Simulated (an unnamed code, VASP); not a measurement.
# Cu in two plane-wave programs, part 2 of 2

One calculation is typed for both programs; each brings its own data sets and cutoff. How far apart do they land?

VASP 6.6.1 and the unnamed code.

So far: The structure; VASP: single point, PBEsol.

## (3) the unnamed code: single point, PBEsol

Level of this step: the unnamed code beside VASP: Kohn-Sham DFT, plane waves, PBEsol (unnamed code).

The unnamed code runs on its default PAW (the set named soft_2) files.

The same cell, functional, mesh and smearing now go to the unnamed code, which takes its cutoff from its data sets.

File input.yaml:

```yaml
crystal:
  lattice:
    - [0.0, 5.3453303811, 5.3453303811]
    - [5.3453303811, 0.0, 5.3453303811]
    - [5.3453303811, 5.3453303811, 0.0]
  atoms:
    - { symbol: Cu, position: [0.0, 0.0, 0.0] }
    - { symbol: Cu, position: [0.0, 0.0, 0.3333333333] }
    - { symbol: Cu, position: [0.0, 0.0, 0.6666666667] }
    - { symbol: Cu, position: [0.0, 0.3333333333, 0.0] }
    - { symbol: Cu, position: [0.0, 0.3333333333, 0.3333333333] }
    - { symbol: Cu, position: [0.0, 0.3333333333, 0.6666666667] }
    - { symbol: Cu, position: [0.0, 0.6666666667, 0.0] }
    - { symbol: Cu, position: [0.0, 0.6666666667, 0.3333333333] }
    - { symbol: Cu, position: [0.0, 0.6666666667, 0.6666666667] }
    - { symbol: Cu, position: [0.3333333333, 0.0, 0.0] }
    - { symbol: Cu, position: [0.3333333333, 0.0, 0.3333333333] }
    - { symbol: Cu, position: [0.3333333333, 0.0, 0.6666666667] }
    - { symbol: Cu, position: [0.3333333333, 0.3333333333, 0.0] }
    - { symbol: Cu, position: [0.3333333333, 0.3333333333, 0.3333333333] }
    - { symbol: Cu, position: [0.3333333333, 0.3333333333, 0.6666666667] }
    - { symbol: Cu, position: [0.3333333333, 0.6666666667, 0.0] }
    - { symbol: Cu, position: [0.3333333333, 0.6666666667, 0.3333333333] }
    - { symbol: Cu, position: [0.3333333333, 0.6666666667, 0.6666666667] }
    - { symbol: Cu, position: [0.6666666667, 0.0, 0.0] }
    - { symbol: Cu, position: [0.6666666667, 0.0, 0.3333333333] }
    - { symbol: Cu, position: [0.6666666667, 0.0, 0.6666666667] }
    - { symbol: Cu, position: [0.6666666667, 0.3333333333, 0.0] }
    - { symbol: Cu, position: [0.6666666667, 0.3333333333, 0.3333333333] }
    - { symbol: Cu, position: [0.6666666667, 0.3333333333, 0.6666666667] }
    - { symbol: Cu, position: [0.6666666667, 0.6666666667, 0.0] }
    - { symbol: Cu, position: [0.6666666667, 0.6666666667, 0.3333333333] }
    - { symbol: Cu, position: [0.6666666667, 0.6666666667, 0.6666666667] }
hamiltonian:
  xc: pbesol
  pseudopotentials: { kind: paw }
kpoints:
  mp_grid: { grid: [6, 6, 6] }
scf:
  occupations: { method: methfessel_paxton, width: 0.2 }
  n_extra_bands: 10
output:
  forces: true
  stress: true
  eigenvalues: true
  write_density: true
  write_potential: true
  elf: true
  volumetric_format: npy
```

Run with:

```bash
$ dft run input.yaml --threads 8 --pin off --max-ram 18432MiB --backend cpu --events-out ev --progress --plain --runs-dir out
```

Numbers of over 12 decimals in the logs are rounded to 6 here.

The log of the run:

```text
scf.n_extra_bands = 10 over 257 filled bands (N_el = 513.0): the run solves 267 bands
Engine: dft, aarch64-unknown-linux-gnu
Pseudopotentials: kind: paw
Pseudopotential: Cu, paw, valence charge 19, recommended cutoff 420 eV (normal), Cu.paw
Functional definition: PBEsol
  exchange = pbesol_x
  correlation = pbesol_c
Crystal: 27 atoms, lattice volume = 305.460 Å³
Basis set: ecut = 420 eV, 5961 PW (Γ), exchange–correlation on 108×108×108 points (8 copies of the dense FFT grid, shifted against one another)
Bands: 267, of which v1, the nominal top of the filled ones, is band 257 counted from 1 (256 counted from 0)
Symmetry: 1296 space group operations
Space group: Fm-3m (ITA 225), of the structure as read, at distance tolerance 6.7e-5 Å
k-points: 16 of 216
Non-local potential: Cu, projectors of the file, l = 0: 3, l = 1: 2, l = 2: 3, l = 3: 1
PAW form: soft (Blöchl's): semilocal exchange-correlation on the pseudo side does not see the compensation charge
PAW frozen core: Cu, regenerated for the run's functional, and the local potential with it (the file was generated under x = pbe(κ = 0.804, μ = 0.219515), c = pbe(β = 0.066725))
PAW one-centre angular grid: Cu, 590 points (default); XC on 64 Gauss nodes
Initial density: superposition of atomic densities (neutral atoms: chi_scale 0, normalization atom), corrected by the library's trained network
Initial wavefunctions: pseudopotential atomic-orbital guess
Functional: x = pbesol(κ = 0.804, μ = 0.123457), c = pbesol(β = 0.046)
SCF iter   1: F=—  HF=-177897.012681 eV  |F-HF|=—  |Δ(HF+E_count)|=         —  Δρ=2.04e-2  dr2=6.50e-1  ethr=1.77e-3  ⟨swp⟩=3.6  Hψ=12309  notcnv=0
preconditioner: auto → Kerker (q_TF=auto, 2.975 Å⁻¹)  [metal: Δε(μ)=0.025 eV  Ē_g=4.652 eV  σ=0.200 eV  W_gap=0.10  n_scr=136 (ndim 8)  ℏωp=36.6 eV  f_vac=0.000  D(μ)=10.50/eV (n_scr^D=64)]
SCF iter   2: F=—  HF=-177896.880310 eV  |F-HF|=—  |Δ(HF+E_count)|=   1.32e-1  S|Δr|=    0.00e0  Δρ=1.77e-3  dr2=2.95e-3  ethr=1.27e-4  ⟨swp⟩=2.0  Hψ=7860  notcnv=0  defer=24
SCF iter   3: F=—  HF=-177896.866014 eV  |F-HF|=—  |Δ(HF+E_count)|=   1.43e-2  S|Δr|=    0.00e0  Δρ=2.16e-3  dr2=8.88e-3  ethr=5.75e-7  ⟨swp⟩=2.1  Hψ=8425  notcnv=0  defer=24
SCF iter   4: F=—  HF=-177896.862934 eV  |F-HF|=—  |Δ(HF+E_count)|=   3.08e-3  S|Δr|=    0.00e0  Δρ=2.61e-4  dr2=1.67e-4  ethr=5.75e-7  ⟨swp⟩=2.0  Hψ=6628  notcnv=0  defer=24
SCF iter   5: F=—  HF=-177896.862679 eV  |F-HF|=—  |Δ(HF+E_count)|=   2.54e-4  S|Δr|=    0.00e0  Δρ=4.45e-5  dr2=4.06e-6  ethr=3.26e-8  ⟨swp⟩=2.0  Hψ=7837  notcnv=0  defer=24
SCF iter   6: F=—  HF=-177896.862273 eV  |F-HF|=—  |Δ(HF+E_count)|=   4.06e-4  S|Δr|=    0.00e0  Δρ=6.31e-6  dr2=6.30e-8  ethr=1.95e-11  ⟨swp⟩=9.0  Hψ=31248  notcnv=0
SCF iter   7: F=-177896.862273 eV  HF=-177896.862273 eV  |F-HF|=8.73e-11  |Δ(HF+E_count)|=   3.15e-8  S|Δr|=    0.00e0  Δρ=5.16e-7  dr2=2.77e-10  ethr=1.23e-11  ⟨swp⟩=4.7  Hψ=23753  notcnv=0
SCF 1 converged in 7 iterations: F = -177896.862273 eV  dr2 = 2.77e-10
  greatest PAW one-centre occupation: 1.000 electrons in one spin orbital (limit 2), on the Cu atom at site 26 (counted from 0), in its partial waves of l = 0
SCF converged after 7 iterations
Stability not checked: this state was not tested for a lower state beside it, because cold or Methfessel-Paxton smearing, or corrected tetrahedra, fill the levels in a way that the test cannot read (fill_not_monotonic; see scf.lower_state_search)
Free energy (F): -177896.862273 eV
Harris-Foulkes:  -177896.862273 eV  (|F-HF|=8.73e-11)
Internal energy: -177896.853146 eV  (E = F + TS)
E sigma→0 (E₀):  -177896.859991 eV
Entropy (-TS):   -0.009127 eV (-0.338 meV/atom)
Fermi energy:    17.495712 eV
Step filling:    the computed levels leave a gap of 0.0000 eV = 0.0 smearing widths at the electron count; against every level under it full and every level over it empty, smearing changes F+E_penalty+E_count by -3.245 meV and its σ→0 estimate by -0.963 meV
--- Per-component energies (eV) ---
  E_band       = -9327.480065
  E_kinetic    = 8117.769001
  E_local      = -107191.845606  (includes V_loc(G=0)·N_el)
  E_nonlocal   = 10559.529921
  E_hartree    = 47212.512525
  E_xc         = -2413.904096
  E_vxc        = -3129.104172  (∫ρ·V_xc dr)
  E_paw        = -43897.299322  (= ΣΔE_a)
  E_vpaw       = -12108.860256  (= ΣTr[D̂ρ^β])
  E_aug_tail   = 0.005879  (compensation charges beyond the density's cutoff)
  E_ewald      = -90289.188908
  E_core_change = 5.567459  (= ΣΔE_core)
  E_smearing   = -0.009127  (= −TS)
  E_closure    = 0.000000  (closes the sum)
  Σ components = -177896.862273   (vs F -177896.862273, Δ=0.00e0)
--- Forces (eV/Å), atoms counted from 1 ---
  atom   1  Cu     0.00000000    -0.00000000    -0.00000000
  atom   2  Cu    -0.00000000    -0.00000000    -0.00000000
  atom   3  Cu     0.00000000    -0.00000000    -0.00000000
  atom   4  Cu     0.00000000    -0.00000000    -0.00000000
  atom   5  Cu     0.00000000    -0.00000000    -0.00000000
  atom   6  Cu    -0.00000000    -0.00000000    -0.00000000
  atom   7  Cu     0.00000000    -0.00000000    -0.00000000
  atom   8  Cu     0.00000000    -0.00000000    -0.00000000
  atom   9  Cu     0.00000000    -0.00000000    -0.00000000
  atom  10  Cu     0.00000000    -0.00000000     0.00000000
  atom  11  Cu     0.00000000    -0.00000000     0.00000000
  atom  12  Cu     0.00000000    -0.00000000    -0.00000000
  atom  13  Cu     0.00000000    -0.00000000     0.00000000
  atom  14  Cu     0.00000000    -0.00000000    -0.00000000
  atom  15  Cu     0.00000000    -0.00000000    -0.00000000
  atom  16  Cu     0.00000000    -0.00000000     0.00000000
  atom  17  Cu     0.00000000    -0.00000000    -0.00000000
  atom  18  Cu     0.00000000     0.00000000     0.00000000
  atom  19  Cu     0.00000000     0.00000000     0.00000000
  atom  20  Cu     0.00000000     0.00000000     0.00000000
  atom  21  Cu     0.00000000     0.00000000     0.00000000
  atom  22  Cu     0.00000000     0.00000000     0.00000000
  atom  23  Cu     0.00000000     0.00000000     0.00000000
  atom  24  Cu     0.00000000     0.00000000     0.00000000
  atom  25  Cu     0.00000000     0.00000000     0.00000000
  atom  26  Cu     0.00000000     0.00000000     0.00000000
  atom  27  Cu     0.00000000     0.00000000     0.00000000
  max |Σ_I F_I| component: 2.53e-27 eV/Å
--- Stress (GPa, compression-positive) ---
        0.093262      -0.000000       0.000000
        0.000000       0.093262       0.000000
        0.000000       0.000000       0.093262
  P = ⅓ Tr σ = 0.0933 GPa (0.933 kbar)
--- Band table (eV; the first three rows and the last of 16) ---
  k-point 0: bands = [... 253 lower, 15.7417, 15.7417, 15.7417, 15.7417, 15.7417, 20.8561, 20.8561, 20.8561, ... 6 higher]
  k-point 1: bands = [... 253 lower, 15.8958, 15.8958, 16.2605, 16.2605, 16.2605, 19.3999, 19.3999, 19.3999, ... 6 higher]
  k-point 2: bands = [... 253 lower, 16.4333, 16.4333, 17.3768, 17.3768, 17.3768, 18.1808, 18.1808, 18.1808, ... 6 higher]
  k-point 15: bands = [... 253 lower, 17.5386, 17.5386, 17.7139, 17.7139, 17.7139, 17.7139, 18.2590, 18.2590, ... 6 higher]
```

Wall time 36 s (8 threads of Arm Neoverse N1, shared host); peak memory 3.7 GiB; 4.6 min of CPU time.

In the SCF lines HF is the Harris–Foulkes energy and dr2 the Hartree energy of the density residual, in eV; the loop may stop once dr2 is under the threshold and the program's other checks hold. Hψ counts applications of the Hamiltonian.

The run ends at a pressure of 0.09 GPa.

## (4) Differences

Known differences besides the PAW data sets themselves: the data sets hold 513 valence electrons in the unnamed code (default PAW (the set named soft_2) files) and 297 in VASP; the cutoff is 420 eV in the unnamed code and 300 eV in VASP (PREC = Normal, projectors in real space); the unnamed code makes its cores anew for this functional, VASP keeps those of its PBE data sets. Total energies have different zeros and are not compared.

Compared:

| quantity | unnamed code | VASP | difference |
| --- | --- | --- | --- |
| pressure (GPa) | 0.09 | -2.22 | +2.32 |

The unnamed code's pressure holds a Pulay correction of 0.12 GPa; VASP's holds none.

## (5) Further runs

The difference is large enough to ask for its cause, so further runs change the set-up of one program at a time, as the table lists.

| run | difference in pressure (GPa) |
| --- | --- |
| as above | 2.3 |
| cores kept as stored, as VASP does, whose cores stay as stored | 2.4 |
| unnamed code's larger PAW set (cutoff 1050 eV) | 2.3 |
| norm-conserving potentials (cutoff 1252 eV) | 2.0 |

Wall times of the further runs, in the table's order: the unnamed code 23 s, the unnamed code 2.6 min and the unnamed code 2 min, on 8 threads of Arm Neoverse N1, shared host.

## (6) Results

```yaml
difference_in_pressure_single_point_pbesol: 2.3 GPa
```

The difference in pressure is 2.3 GPa (single point, PBEsol), beyond the 1 GPa picked in this series as the mark of a large difference. For single point, PBEsol: no further run halves the difference in pressure; only the unnamed code's side was varied, and the unnamed code's runs with other potentials lie closer to each other than to VASP, which for this quantity points to VASP's side; this was not tested here. Differences of this kind measure data sets and numerical settings, not the functional's error against experiment.

[Lines on the potential files, build, host, timing and source positions are cut from VASP's logs without a mark.]

[Logs are printed without paths, hosts, clocks, repeated set-up lines and the standing remarks that a program may print on its own settings, such as how far it seeks lower states.]

[Hosts, paths, dates, database ids (printed as entryN), source tags and the programs' standing remarks are cut or masked in the printed files.]
